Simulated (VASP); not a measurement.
# KF (I4/mmm) in VASP: single point with r2SCAN

Aim: the single point of KF with r2SCAN.

Everything below comes from runs of VASP 6.6.1. Logs are shortened: lines on timing, memory, paths and dates and some standing lists are left out, and cuts for length are marked.

### Step 1. The cell of the first run

Symmetry: I4/mmm, No. 139, tetragonal system. Conventional cell: a = 3.677 Å, b = 3.677 Å, c = 5.363 Å, α = 90.00°, β = 90.00°, γ = 90.00°. F (site symmetry 4/mmm) has 6 K at 2.60 to 2.68 Å within 3.4 Å. K (site symmetry 4/mmm) has 6 F at 2.60 to 2.68 Å within 3.4 Å.

### Step 2. Single point, r2SCAN

Input file POSCAR:

```
KF
1.0
    3.6770000000      0.0000000000      0.0000000000
    0.0000000000      3.6770000000      0.0000000000
    0.0000000000      0.0000000000      5.3627075383
F K
2 2
Direct
    0.0000000000      0.0000000000      0.0000000000
    0.5000000000      0.5000000000      0.5000000000
    0.5000000000      0.5000000000      0.0000000000
    0.0000000000      0.0000000000      0.5000000000
```

Input file INCAR.step1:

```
PREC = Accurate
ENCUT = 520
ISMEAR = 0
SIGMA = 0.01
LREAL = False
LASPH = True
NELM = 100
NBANDS = 24
GGA = PE
ALGO = Normal
EDIFF = 1E-4
LWAVE = True
LCHARG = False
```

Input file INCAR.step2:

```
PREC = Accurate
ENCUT = 520
EDIFF = 1E-6
ISMEAR = 0
SIGMA = 0.01
LREAL = False
LASPH = True
NELM = 100
ALGO = Normal
ISIF = 2
LWAVE = False
LCHARG = False
METAGGA = R2SCAN
LMIXTAU = True
NBANDS = 24
ISTART = 1
```

Input file KPOINTS:

```
Automatic mesh
0
Gamma
  8 8 6
```

Potentials or basis: VASP PAW PBE potentials, release 64 (F, K_sv).

The run is started by

```
> cat potpaw_PBE.64/F/POTCAR potpaw_PBE.64/K_sv/POTCAR > POTCAR
> cp INCAR.step1 INCAR
> mpirun -np 1 vasp_std > vasp.out
> cp INCAR.step2 INCAR
> mpirun -np 1 vasp_std > vasp.out
```

OUTCAR:

```text
PREC = Accurate
   ENCUT = 520
   EDIFF = 1E-6
   ISMEAR = 0
   LREAL = False
   LASPH = True
   NELM = 100
   ISIF = 2
   METAGGA = R2SCAN
   ISTART = 1

 ion  position               nearest neighbor table
   1  0.000  0.000  0.000-   3 2.60   3 2.60   3 2.60   3 2.60   4 2.68   4 2.68
   2  0.500  0.500  0.500-   4 2.60   4 2.60   4 2.60   4 2.60   3 2.68   3 2.68
   3  0.500  0.500  0.000-   1 2.60   1 2.60   1 2.60   1 2.60   2 2.68   2 2.68   4 3.73   4 3.73
                             4 3.73   4 3.73   4 3.73   4 3.73   4 3.73   4 3.73
   4  0.000  0.000  0.500-   2 2.60   2 2.60   2 2.60   2 2.60   1 2.68   1 2.68   3 3.73   3 3.73
                             3 3.73   3 3.73   3 3.73   3 3.73   3 3.73   3 3.73

  LATTYP: Found a simple tetragonal cell.
 ALAT       =     3.6770000000
 C/A-ratio  =     1.4584464341

  Lattice vectors:

 A1 = (   3.6770000000,   0.0000000000,   0.0000000000)
 A2 = (   0.0000000000,   3.6770000000,   0.0000000000)
 A3 = (   0.0000000000,   0.0000000000,   5.3627075383)

Analysis of symmetry for initial positions (statically):
=====================================================================
 Subroutine PRICEL returns following result:

  LATTYP: Found a body centered tetragonal cell.
 ALAT       =     3.6770000000
 C/A-ratio  =     1.4584464341

  Lattice vectors:

 A1 = (   1.8385000000,  -1.8385000000,  -2.6813537692)
 A2 = (  -1.8385000000,   1.8385000000,  -2.6813537691)
 A3 = (   1.8385000000,   1.8385000000,   2.6813537691)

   2 primitive cells build up your supercell.

 Routine SETGRP: Setting up the symmetry group for a
 simple tetragonal supercell.

 Subroutine GETGRP returns: Found 16 space group operations
 (whereof 16 operations were pure point group operations)
 out of a pool of 16 trial point group operations.

The static configuration has the point symmetry D_4h.

Analysis of symmetry for dynamics (positions and initial velocities):
=====================================================================
 Subroutine PRICEL returns following result:

  LATTYP: Found a body centered tetragonal cell.
 ALAT       =     3.6770000000
 C/A-ratio  =     1.4584464341

[... 108 lines left out ...]
   ICHARG =      0    charge: 1-file 2-atom 10-const
   ISPIN  =      1    spin polarized calculation?
   LNONCOLLINEAR =      F non collinear calculations
   LSORBIT =      F    spin-orbit coupling
   LASPH  =      T    aspherical Exc in radial PAW
   ENCUT  =  520.0 eV  38.22 Ry    6.18 a.u.   6.84  6.84  9.97*2*pi/ulx,y,z
   NELM   =    100;   NELMIN=  2; NELMDL=  0     # of ELM steps
   EDIFF  = 0.1E-05   stopping-criterion for ELM
   LREAL  =      F    real-space projection
   EDIFFG = 0.1E-04   stopping-criterion for IOM
   NSW    =      0    number of steps for IOM
   IBRION =     -1    ionic relax: 0-MD 1-quasi-New 2-CG
   NFREE  =      0    steps in history (QN), initial steepest desc. (CG)
   ISIF   =      2    stress and relaxation
   ISYM   =      2    0-nonsym 1-usesym 2-fastsym
   POTIM  = 0.5000    time-step for ionic-motion
   TEBEG  =    0.0;   TEEND  =   0.0 temperature during run
   PSTRESS=    0.0 pullay stress
   NELECT =      32.0000    total number of electrons
   NUPDOWN=      -1.0000    fix difference up-down
   EMIN   =  10.00;   EMAX   =-10.00  energy-range for DOS
   EFERMI =   0.00;   METHOD = LEGACY
   ISMEAR =     0;   SIGMA  =   0.01  broadening in eV -4-tet -1-fermi 0-gaus
   EFERMI_NEDOS =   21; number of points for ismear=-14 and -15
   IALGO  =     38    algorithm
   IMIX   =      4    mixing-type and parameters
     AMIX     =   0.40;   BMIX     =  1.00
     AMIX_MAG =   1.60;   BMIX_MAG =  1.00
  volume/ion in A,a.u.               =      18.13       122.32
  Fermi-wavevector in a.u.,A,eV,Ry     =   1.246429  2.355410 21.137826  1.553586
  Thomas-Fermi vector in A             =   2.380607
   LORBIT       =      0    0 simple, 1 ext, 2 COOP (PROOUT), +10 PAW based schemes
   METAGGA = R2SCAN    functional components
   LHFCALC =     F    Hartree Fock is set to
   AEXX    =    0.0000 exact exchange contribution
   IVDW    =     0    specifies the selected vdW correction
   LEPSILON=     F    determine dielectric tensor
   LRPA    =     F    only Hartree local field effects (RPA)
 non-spin polarized calculation
 Gauss-broadening in eV      SIGMA  =   0.01
  energy-cutoff  :      520.00
  volume of cell :       72.51
 maximum number of plane-waves:      1992
 NGX is ok and might be reduce to    28
   NGX = 13   NGY = 13   NGZ = 19

 number of electron      31.9999977 magnetization

 Free energy of the ion-electron system (eV)
  ---------------------------------------------------
  ext. energy  EPLUGINS =         0.00000000
  ---------------------------------------------------
  free energy    TOTEN  =       -29.91991904 eV

  energy without entropy =      -29.91991904  energy(sigma->0) =      -29.91991904

 E-fermi :  -3.0744     XC(G=0):  -9.1558

 val. band max:       -3.1933774767   @ k =   0.0000   0.0000   0.0000
 cond. band min:       3.8912192369   @ k =   0.0000   0.0000   0.0000
 fundamental gap:      7.0845967136
 Fermi energy:        -3.0743877808

 k-point     1 :       0.0000    0.0000    0.0000
  band No.  band energies     occupation
      1     -30.1940      2.00000
      2     -30.0581      2.00000
      3     -23.0610      2.00000
      4     -23.0288      2.00000
      5     -13.2873      2.00000
      6     -12.8582      2.00000
[... 637 lines left out ...]
     23      10.4448      0.00000
     24      10.4448      0.00000

 [... further k-points ...]

------------------------ aborting loop because EDIFF is reached ----------------------------------------

  FORCE on cell =-STRESS in cart. coord.  units (eV):
  Direction    XX          YY          ZZ          XY          YZ          ZX
  --------------------------------------------------------------------------------------
  -------------------------------------------------------------------------------------
  Total        1.0350115      1.0350115     -0.0094434      0.0000000      0.0000000      0.0000000
  in kB       22.8709599     22.8709599     -0.2086737      0.0000000      0.0000000      0.0000000
  external PRESSURE =      15.1777487 kB  Pullay stress =       0.0000000 kB

 VOLUME and BASIS-vectors are now :
 -----------------------------------------------------------------------------
  energy-cutoff  :      520.00
  volume of cell :       72.51
      direct lattice vectors                 reciprocal lattice vectors
     3.677000000  0.000000000  0.000000000     0.271960838  0.000000000  0.000000000
     0.000000000  3.677000000  0.000000000     0.000000000  0.271960838  0.000000000
     0.000000000  0.000000000  5.362707538     0.000000000  0.000000000  0.186472970

 POSITION                                       TOTAL-FORCE (eV/Angst)
 -----------------------------------------------------------------------------------
      0.00000      0.00000      0.00000         0.000000      0.000000     -0.000000
      1.83850      1.83850      2.68135         0.000000      0.000000      0.000000
      1.83850      1.83850      0.00000        -0.000000     -0.000000     -0.000000
      0.00000      0.00000      2.68135         0.000000      0.000000     -0.000000
 -----------------------------------------------------------------------------------
    total drift:                                0.000000      0.000000      0.000000

  FREE ENERGIE OF THE ION-ELECTRON SYSTEM (eV)
  ---------------------------------------------------
  free  energy   TOTEN  =       -29.9199190398 eV

  energy  without entropy=      -29.9199190398  energy(sigma->0) =      -29.91991904
```

OUTCAR.step1:

```text
PREC = Accurate
   ENCUT = 520
   ISMEAR = 0
   LREAL = False
   LASPH = True
[... 897 lines left out ...]
      0.00000      0.00000      0.00000         0.000000      0.000000     -0.000000
      1.83850      1.83850      2.68135        -0.000000      0.000000      0.000000
      1.83850      1.83850      0.00000        -0.000000     -0.000000     -0.000000
      0.00000      0.00000      2.68135         0.000000      0.000000     -0.000000
 -----------------------------------------------------------------------------------
    total drift:                                0.000000      0.000000      0.000000

  FREE ENERGIE OF THE ION-ELECTRON SYSTEM (eV)
  ---------------------------------------------------
  free  energy   TOTEN  =       -16.5076007810 eV

  energy  without entropy=      -16.5076007810  energy(sigma->0) =      -16.50760078
```

OSZICAR.step1:

```text
N       E                     dE             d eps       ncg     rms          rms(c)
DAV:   1     0.245282355000E+03    0.24528E+03   -0.15767E+04  2880   0.126E+03
DAV:   2    -0.496825643906E+01   -0.25025E+03   -0.23679E+03  3688   0.364E+02
DAV:   3    -0.185044512456E+02   -0.13536E+02   -0.13472E+02  4608   0.719E+01
DAV:   4    -0.190103478593E+02   -0.50590E+00   -0.50555E+00  4064   0.973E+00
DAV:   5    -0.190137325941E+02   -0.33847E-02   -0.33847E-02  4152   0.939E-01    0.910E+00
DAV:   6    -0.165332167770E+02    0.24805E+01   -0.85318E+00  3136   0.192E+01    0.598E+00
DAV:   7    -0.165086288837E+02    0.24588E-01   -0.43374E-01  4264   0.348E+00    0.370E+00
DAV:   8    -0.165050352138E+02    0.35937E-02   -0.12919E-01  3072   0.295E+00    0.439E-01
DAV:   9    -0.165062957541E+02   -0.12605E-02   -0.25747E-02  3648   0.944E-01    0.160E-01
DAV:  10    -0.165075830971E+02   -0.12873E-02   -0.40074E-03  3680   0.452E-01    0.130E-01
DAV:  11    -0.165076007810E+02   -0.17684E-04   -0.68347E-05  2856   0.635E-02
   1 F= -.16507601E+02 E0= -.16507601E+02  d E =-.506235E-73
```

Wall time 5.8 min (1 thread of Intel Xeon Platinum 8259CL at 2.50GHz (Skylake/Cascade Lake), shared host); peak memory 0.23 GiB.

What came out:

```yaml
Free_energy: -29.9199 eV
Pressure: 1.5 GPa
Band_gap_on_the_k_mesh: 7.08 eV
```

Levels at points of the mesh, in eV from the valence-band top:
```tsv
k point	band 13	band 14	band 15	band 16	band 17	band 18	band 19	band 20
(0.00, 0.00, 0.00)	-0.04	-0.04	0.00	0.00	7.08	8.87	11.45	11.50
(0.50, 0.00, 0.00)	-0.38	-0.38	-0.19	-0.19	10.08	10.08	10.56	10.56
(0.50, 0.50, 0.00)	-0.10	-0.10	-0.04	-0.04	8.75	8.75	11.50	11.50
(0.00, 0.00, 0.50)	-0.04	-0.04	-0.04	-0.04	9.00	9.00	9.86	9.86
(0.50, 0.00, 0.50)	-0.40	-0.40	-0.40	-0.40	9.87	9.87	11.62	11.62
(0.50, 0.50, 0.50)	-0.12	-0.12	-0.12	-0.12	10.43	10.43	10.43	10.43
```

Caveat: the PAW data sets were made with another functional, which shifts forces and pressure a little. A k mesh can miss the band edges.
